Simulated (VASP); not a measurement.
Input:

```
CELL_PARAMETERS angstrom
      0.00000     2.42776     2.42776
      2.42776     0.00000     2.42776
      2.42776     2.42776     0.00000
ATOMIC_POSITIONS crystal
  Y  0.00000 0.00000 0.00000
  N  0.50000 0.50000 0.50000
```

Level of theory: PBEsol GGA, VASP's PBE PAW potentials (set 64) (plane waves; VASP). Settings: 600 eV cut-off, 10×10×10 Γ-centred mesh, Gaussian smearing of 0.050 eV, potentials Y_sv N.

Stress in GPa, positive for a compressed cell; the cube axes lie along x, y and z, and the ions stay on their sites.

```tsv
strain	σxx	σyy	σzz
none	-0.14	-0.14	-0.14
εxx = -1.5 %, εzz = -1.5 %	6.95	2.41	6.95
εxx = -1.0 %, εyy = -1.0 %	4.44	4.44	1.54
εzz = -1.5 %	1.13	1.13	5.55
```

Question: Fit C11 and C12 to these rows, and predict the stress for εxx = +3.0 %, εyy = +3.0 %.

Answer: Least squares on Δσ_i = −C11 ε_i − C12 (ε_j + ε_k) over all components shown gives C11 = 382 GPa and C12 = 85 GPa, and so σxx, σyy, σzz = -14.16, -14.16, -5.24 GPa. The run gave -10.76, -10.76, -4.81 GPa; the difference is mostly non-linear. All fitted rows are compressions, under which the crystal stiffens, so the fitted C11 lies above the elastic constant at zero strain, and the fit overstates the stress under tension.

Left out are shears, moved atoms, failed runs and, from the fit, strains over 2.5 %.

The compound is YN in the rock salt structure.
